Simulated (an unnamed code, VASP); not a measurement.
# GaAs: VASP beside the unnamed code, part 2 of 3

Wanted: the spread between two codes on one cell, functional and k mesh. The cell is taken from a series of runs on this material, whose earlier steps may have relaxed, scaled, displaced or heated it; both programs get it as it stands.

VASP 6.6.1 and the unnamed code.

So far: Starting point; VASP: zone-centre phonons, PBEsol, pair 1.

**3. The unnamed code: zone-centre phonons, PBEsol, pair 1**

Level of this step: the unnamed code beside VASP: Kohn-Sham DFT, plane waves, PBEsol (unnamed code).

The unnamed code runs on its PAW soft_1 files.

The same cell, functional and mesh now go to the unnamed code, which takes its cutoff from its data sets.

The input, input.yaml:

```yaml
crystal:
  lattice:
    - [3.8711825736, 0.0, 0.0]
    - [-1.9355912868, 3.3525424514, 0.0]
    - [0.0, 0.0, 24.9]
  atoms:
    - { symbol: Ga, position: [0.3333333333, 0.6666666667, 0.4145167415] }
    - { symbol: As, position: [0.6666666667, 0.3333333333, 0.3886961099] }
  periodic: [true, true, false]
kpoints:
  mp_grid: { grid: [9, 9, 1] }
hamiltonian:
  xc: pbesol
  pseudopotentials: { kind: paw, paw: { folder: soft_1 }, xc_functional: pbe }
scf:
  occupations: { method: fixed }
output:
  eigenvalues: true
phonons:
  method: dfpt
```

Launch:

```bash
> dft run input.yaml --threads 4 --pin off --max-ram 16384MiB --backend cpu --events-out ev --progress --plain --runs-dir out
```

Numbers of over 12 decimals in the logs are rounded to 6 here.

Output:

```text
Engine: dft, aarch64-unknown-linux-gnu
Pseudopotentials: kind: paw
Pseudopotential: Ga, paw, valence charge 13, recommended cutoff 420 eV (normal), soft_1/Ga.paw
Pseudopotential: As, paw, valence charge 15, recommended cutoff 420 eV (normal), soft_1/As.paw
Functional definition: PBEsol
  exchange = pbesol_x
  correlation = pbesol_c
Crystal: 2 atoms, lattice volume = 323.160 Å³
Basis set: ecut = 420 eV, 6347 PW (Γ), exchange–correlation on 54×54×360 points (8 copies of the dense FFT grid, shifted against one another)
Bands: 18, of which v1, the nominal top of the filled ones, is band 14 counted from 1 (13 counted from 0)
Symmetry: 6 space group operations
k-points: 25 of 81 (irreducible under 2 space group operations, time reversal used)
Non-local potential: Ga, projectors of the file, l = 0: 2, l = 1: 2, l = 2: 3, l = 3: 1
Non-local potential: As, projectors of the file, l = 0: 2, l = 1: 2, l = 2: 3, l = 3: 1
PAW form: soft (Blöchl's): semilocal exchange-correlation on the pseudo side does not see the compensation charge
PAW frozen core: Ga, regenerated for the run's functional, and the local potential with it (the file was generated under x = pbe(κ = 0.804, μ = 0.219515), c = pbe(β = 0.066725))
PAW frozen core: As, regenerated for the run's functional, and the local potential with it (the file was generated under x = pbe(κ = 0.804, μ = 0.219515), c = pbe(β = 0.066725))
PAW one-centre angular grid: Ga, 590 points (default); XC on 64 Gauss nodes
PAW one-centre angular grid: As, 590 points (default); XC on 64 Gauss nodes
Initial density: superposition of atomic densities (neutral atoms: chi_scale 0, normalization atom)
Initial wavefunctions: pseudopotential atomic-orbital guess
Functional: x = pbesol(κ = 0.804, μ = 0.123457), c = pbesol(β = 0.046)
SCF iter   1: F=—  HF=-8556.197301 eV  |F-HF|=—  |Δ(HF+E_count)|=         —  Δρ=1.53e-2  dr2=1.35e0  ethr=3.10e-3  ⟨swp⟩=5.9  Hψ=2239  notcnv=0  defer=48
preconditioner: auto → none  [insulator: Δε(μ)=2.110 eV  Ē_g=14.607 eV  n_scr=14 (ndim 8)  ℏωp=8.8 eV  f_vac=0.790  ε∞_Penn≈1.4]
SCF iter   2: F=—  HF=-8556.056265 eV  |F-HF|=—  |Δ(HF+E_count)|=   1.41e-1  Δρ=9.24e-3  dr2=1.27e0  ethr=3.10e-3  ⟨swp⟩=4.1  Hψ=1083  notcnv=0  defer=50
SCF iter   3: F=—  HF=-8555.887183 eV  |F-HF|=—  |Δ(HF+E_count)|=   1.69e-1  Δρ=5.81e-3  dr2=3.07e-1  ethr=3.10e-3  ⟨swp⟩=4.2  Hψ=1128  notcnv=0  defer=48
SCF iter   4: F=—  HF=-8555.840320 eV  |F-HF|=—  |Δ(HF+E_count)|=   4.69e-2  Δρ=2.51e-3  dr2=3.20e-2  ethr=1.10e-3  ⟨swp⟩=2.7  Hψ=690  notcnv=0  defer=49
SCF iter   5: F=—  HF=-8555.835034 eV  |F-HF|=—  |Δ(HF+E_count)|=   5.29e-3  Δρ=7.12e-4  dr2=9.98e-4  ethr=1.14e-4  ⟨swp⟩=3.3  Hψ=801  notcnv=0  defer=50
SCF iter   6: F=—  HF=-8555.835230 eV  |F-HF|=—  |Δ(HF+E_count)|=   1.97e-4  Δρ=1.56e-4  dr2=2.67e-5  ethr=3.57e-6  ⟨swp⟩=2.9  Hψ=944  notcnv=0  defer=50
SCF iter   7: F=—  HF=-8555.835237 eV  |F-HF|=—  |Δ(HF+E_count)|=   6.59e-6  Δρ=4.94e-5  dr2=4.04e-6  ethr=9.54e-8  ⟨swp⟩=3.0  Hψ=892  notcnv=0  defer=50
SCF iter   8: F=—  HF=-8555.835236 eV  |F-HF|=—  |Δ(HF+E_count)|=   1.04e-6  Δρ=9.39e-6  dr2=2.08e-7  ethr=1.44e-8  ⟨swp⟩=2.4  Hψ=881  notcnv=0  defer=50
SCF iter   9: F=—  HF=-8555.835241 eV  |F-HF|=—  |Δ(HF+E_count)|=   5.59e-6  Δρ=2.95e-6  dr2=2.14e-8  ethr=7.43e-10  ⟨swp⟩=2.9  Hψ=994  notcnv=0  defer=50
SCF iter  10: F=—  HF=-8555.835241 eV  |F-HF|=—  |Δ(HF+E_count)|=   1.34e-8  Δρ=8.19e-7  dr2=1.27e-9  ethr=7.64e-11  ⟨swp⟩=3.2  Hψ=1020  notcnv=0  defer=49
SCF iter  11: F=-8555.835241 eV  HF=-8555.835241 eV  |F-HF|=4.91e-11  |Δ(HF+E_count)|=  5.78e-10  Δρ=8.52e-8  dr2=1.88e-11  ethr=1.00e-12  ⟨swp⟩=16.8  Hψ=4634  notcnv=0
SCF 1 converged in 11 iterations: F = -8555.835241 eV  dr2 = 1.88e-11
  greatest PAW one-centre occupation: 0.999 electrons in one spin orbital (limit 2), on the As atom at site 1 (counted from 0), in its partial waves of l = 2
DFPT response loops at Γ: preconditioner auto → none (the input reference at scf.mixing.eps_inf says where Resta's filter doesn't serve); β = 0.50; Broyden in place of MSR1
SCF converged after 11 iterations
Free energy (F): -8555.835241 eV
Harris-Foulkes:  -8555.835241 eV  (|F-HF|=4.91e-11)
Internal energy: -8555.835241 eV  (E = F + TS)
E sigma→0 (E₀):  -8555.835241 eV
Fermi energy:    -4.965281 eV
--- Per-component energies (eV) ---
  E_band       = -667.254230
  E_kinetic    = 209.843589
  E_local      = -33877.285595  (includes V_loc(G=0)·N_el)
  E_nonlocal   = -485.482307
  E_hartree    = 17065.440838
  E_xc         = -132.716753
  E_vxc        = -129.458882  (∫ρ·V_xc dr)
  E_paw        = -3920.663371  (= ΣΔE_a)
  E_vpaw       = -515.752137  (= ΣTr[D̂ρ^β])
  E_aug_tail   = -0.000220  (compensation charges beyond the density's cutoff)
  E_ewald      = 12583.199168
  E_core_change = 1.829409  (= ΣΔE_core)
  E_smearing   = -0.000000  (= −TS)
  E_closure    = 0.000000  (closes the sum)
  Σ components = -8555.835241   (vs F -8555.835241, Δ=0.00e0)
--- Band table (eV; the first three rows and the last of 25) ---
  k-point 0: bands = [... 10 lower, -16.6661, -7.9517, -4.9653, -4.9653, -3.1574, -1.8281 (-1.8282°), -0.2515, 0.2485]
  k-point 1: bands = [... 10 lower, -16.5328, -7.9271, -6.1439, -5.2399, -2.4267, -1.4816 (-1.4816°), -0.1132, 0.1076]
  k-point 2: bands = [... 10 lower, -16.1467, -8.5992, -6.9190, -5.7980, -2.2192, -1.5059 (-1.5059°), 0.2347, 0.5768]
  k-point 24: bands = [... 10 lower, -15.2620, -10.3930, -7.5834, -6.0880, -2.6194, 0.3395 (0.3395°), 0.5545, 1.4174]
  ° read free of the cell's end (the report's vacuum.weakly_bound_levels)
--- Phonons (Γ-DFPT): 4 representative perturbations + reference, on 25 of 81 k-points (Σ response iterations 14) ---
  k mesh reduced under 2 symmetry operations, with k and −k counted as one. Each operation leaves every solved perturbation unchanged. A smaller set is not used because it would not reduce the number of displacements times k-points to solve
  ASR residual: 2.404e-4 → 0.000e0 eV/Å²; symmetrization residual: 2.877e-5 eV/Å²
  ASR residual per site (eV/Å²): 2.40e-4 1.80e-5
  Γ frequencies (cm⁻¹): 0.00 0.00 0.00 158.33 316.35 316.35
  non-analytic LO–TO correction: not included (Born effective charges unavailable; polar crystals: no LO–TO splitting at Γ)
```

It took 22 s on 4 threads of Arm Neoverse V1, shared host; peak memory 1 GiB.

**4. Comparison**

Known differences besides the potentials themselves: fixed occupations in the unnamed code, narrow Gaussian smearing in VASP; the unnamed code cuts the interaction across the vacuum, VASP repeats the sheet without a dipole correction; the data sets hold 28 valence electrons in the unnamed code (on its PAW soft_1 files) and 18 in VASP; the cutoff is 420 eV in the unnamed code and 500 eV in VASP; the unnamed code makes its cores anew for this functional, VASP keeps those of its PBE data sets. Total energies have different zeros and are not compared.

Compared:

```
                  quantity  unnamed  VASP  difference
     optical mode 1 (cm⁻¹)   158.3  157.3     +0.66 %
optical mode 2 to 3 (cm⁻¹)   316.4  316.8     -0.13 %
```

Modes are paired by rising frequency, not by their patterns, so a pair may set unlike modes beside each other; they are those without the splitting of longitudinal modes. Where the cell holds vacuum, a pressure given here is an average over it and none of the material.

**5. VASP: zone-centre phonons, PBEsol, pair 2**

Second derivatives magnify differences that forces hide, and they need a tight electronic threshold.

The input, INCAR:

```
SYSTEM = GaAs
PREC = Accurate
ENCUT = 500
EDIFF = 1E-08
NELM = 120
ISMEAR = 0
SIGMA = 0.01
LREAL = .FALSE.
ALGO = Normal
GGA = PS
NBANDS = 15
LORBIT = 11
LWAVE = .FALSE.
LCHARG = .FALSE.
ISIF = 2
IBRION = 8
LASPH = .TRUE.
GGA_COMPAT = .FALSE.
EFERMI = MIDGAP
NELMDL = -8
KPAR = 2
```

The input, POSCAR:

```
GaAs
1.0
    3.8711825736      0.0000000000      0.0000000000
   -1.9355912868      3.4562293313      0.0000000000
    0.0000000000      0.0000000000     24.9000000000
Ga As
1 1
Direct
    0.3350910253      0.6701820505      0.4136264427
    0.6649089748      0.3298179495      0.3895864087
```

The input, KPOINTS:

```
Automatic mesh
0
Gamma
9 9 1
0 0 0
```

The projector-augmented-wave data sets are Ga_d and As (PBE family, release 64).

Launch:

```bash
> mpirun -np 2 vasp_std
```

Output:

```text
[banner, memory and clock lines left out]
running    2 mpi-ranks, on    1 nodes
[...]
[... a notice as in an earlier step ...]

 LDA part: xc-table for (Slater+PW92), standard interpolation
 POSCAR, INCAR and KPOINTS ok, starting setup
[...]
entering main loop
       N       E                     dE             d eps       ncg     rms          rms(c)
DAV:   1     0.769865475401E+02    0.76987E+02   -0.70185E+03   902   0.843E+02
DAV:   2    -0.790606666695E+00   -0.77777E+02   -0.74495E+02   955   0.172E+02
DAV:   3    -0.816871118898E+01   -0.73781E+01   -0.73396E+01   912   0.549E+01
DAV:   4    -0.848308292912E+01   -0.31437E+00   -0.31412E+00  1107   0.127E+01
[...]
DAV:  27    -0.809486235655E+01   -0.34938E-07   -0.27605E-10   788   0.159E-04    0.133E-05
DAV:  28    -0.809486237915E+01   -0.22597E-07   -0.91637E-11   704   0.828E-05    0.483E-06
DAV:  29    -0.809486238247E+01   -0.33183E-08    0.25352E-10   760   0.374E-05
   1 F= -.80948624E+01 E0= -.80948624E+01  d E =0.000000E+00
[...]
RMM:  12    -0.439824881814E-01    0.12807E-07   -0.29039E-09  1545   0.500E-05    0.285E-06
RMM:  13    -0.439825088530E-01   -0.20672E-07   -0.11956E-09  1573   0.273E-05    0.281E-06
RMM:  14    -0.439825024738E-01    0.63793E-08   -0.26238E-10  1484   0.173E-05    0.136E-06
 first order change of Fermi-energy  -0.15996E+01
 force on displaced ion       2 direction 2 :  -0.000 -12.395  -0.121
 Linear response progress:
  Degree of freedom:   6/  6
       N       E                     dE             d eps       ncg     rms          rms(c)
RMM:   1    -0.636918771595E-01   -0.63692E-01    0.70214E-02  1562   0.118E+00
RMM:   2    -0.638784248051E-01   -0.18655E-03   -0.20513E-03  1317   0.288E-01    0.476E-02
RMM:   3    -0.638840483934E-01   -0.56236E-05   -0.27255E-04  1592   0.110E-01    0.252E-02
RMM:   4    -0.638837358445E-01    0.31255E-06   -0.52076E-05  1588   0.461E-02    0.932E-03
[...]
RMM:  15    -0.638711586372E-01   -0.52474E-07   -0.13069E-09  1434   0.101E-04    0.903E-06
RMM:  16    -0.638712158557E-01   -0.57218E-07   -0.72953E-11  1492   0.546E-05    0.430E-06
RMM:  17    -0.638712099976E-01    0.58581E-08   -0.73468E-11  1578   0.215E-05    0.235E-06
 first order change of Fermi-energy  -0.21852E+01
 force on displaced ion       2 direction 3 :   0.000  -0.117  -2.891
 Linear response finished
```

Hardware: 2 MPI ranks of AMD EPYC 7R43 (Zen 3), shared host.

From OUTCAR (step 5):

```text
  Total        1.4807467      0.5378839      0.0016147      0.0000000     -0.0005246      0.0000000
  in kB        7.1210792      2.5867447      0.0077652      0.0000000     -0.0025229      0.0000000
  external PRESSURE =       3.2385297 kB  Pullay stress =       0.0000000 kB

 POSITION                                       TOTAL-FORCE (eV/Angst)
 -----------------------------------------------------------------------------------
      0.00000      2.31630     10.29930         0.000000      0.000098      0.011140
      1.93559      1.13993      9.70070         0.000000     -0.000098     -0.011140
 -----------------------------------------------------------------------------------
    total drift:                               -0.000071      0.001040     -0.000509

[... 2 further parts left out ...]
```

**6. The unnamed code: zone-centre phonons, PBEsol, pair 2**

The same cell, functional and mesh now go to the unnamed code, which takes its cutoff from its data sets.

The cell is taken from a series of runs on this material, whose earlier steps may have relaxed, scaled, displaced or heated it; both programs get it as it stands.

input.yaml, the sections that differ from step 3:

```yaml
crystal:
  lattice:
    - [3.8711825736, 0.0, 0.0]
    - [-1.9355912868, 3.4562293313, 0.0]
    - [0.0, 0.0, 24.9]
  atoms:
    - { symbol: Ga, position: [0.3350910253, 0.6701820505, 0.4136264427] }
    - { symbol: As, position: [0.6649089747, 0.3298179495, 0.3895864087] }
  periodic: [true, true, false]
# kpoints, hamiltonian, scf, output, phonons: as in step 3
```

Launch:

```bash
> dft run input.yaml --threads 4 --pin off --max-ram 16384MiB --backend cpu --events-out ev --progress --plain --runs-dir out
```

Output:

```text
zone centre: on kpoints.mp_grid the ground state, and the responses unless they are solved on pairs of k-points, stand on 25 of the mesh's 81 k-points, reduced under 2 symmetry operations, with k and −k counted as one. Each operation leaves every solved displacement unchanged or reverses it
[...]
Crystal: 2 atoms, lattice volume = 333.154 Å³
[...]
k-point 2: bands = [... 10 lower, -16.1347, -8.8130, -6.9137, -5.7907, -2.2557, -1.5088 (-1.5088°), 0.1182, 0.4447]
  k-point 24: bands = [... 10 lower, -15.2464, -10.4658, -7.6863, -6.0246, -2.6348, -0.0908 (-0.0908°), 0.2281, 1.2035]
  ° read free of the cell's end (the report's vacuum.weakly_bound_levels)
[...]
ASR residual: 8.344e-5 → 0.000e0 eV/Å²; symmetrization residual: 9.663e-6 eV/Å²
  ASR residual per site (eV/Å²): 8.34e-5 4.04e-5
  Γ frequencies (cm⁻¹): 0.00 0.00 0.00 148.25 304.66 306.25
[...]
[key lines of the parts left out:]
SCF converged after 11 iterations
Free energy (F): -8555.872564 eV
Fermi energy:    -5.037165 eV
```

Elapsed: 29 s, on 4 threads of Arm Neoverse V1, shared host; peak memory 1 GiB.

**7. Differences**

What differs besides the data sets and the points named for the pairs above, as far as they apply: the data sets hold 28 valence electrons in the unnamed code (on its PAW soft_1 files) and 18 in VASP. Total energies have different zeros and are not compared.

Compared:

```
             quantity  unnamed  VASP  difference
optical mode 1 (cm⁻¹)   148.2  147.3     +0.62 %
optical mode 2 (cm⁻¹)   304.7  305.6     -0.30 %
optical mode 3 (cm⁻¹)   306.2  307.3     -0.35 %
```

Modes are paired by rising frequency, not by their patterns, so a pair may set unlike modes beside each other; they are those without the splitting of longitudinal modes. Where the cell holds vacuum, a pressure given here is an average over it and none of the material.

(Continued in part 3 of 3.)

[Lines on the potential files, build, host, timing and source positions are cut from VASP's logs without a mark.]

[Logs are printed without paths, hosts, clocks, repeated set-up lines and the standing remarks that a program may print on its own settings, such as how far it seeks lower states.]

[Hosts, paths, dates, database ids (printed as entryN), source tags and the programs' standing remarks are cut or masked in the printed files.]

[VASP runs that did not converge can be left out without a line of their own.]
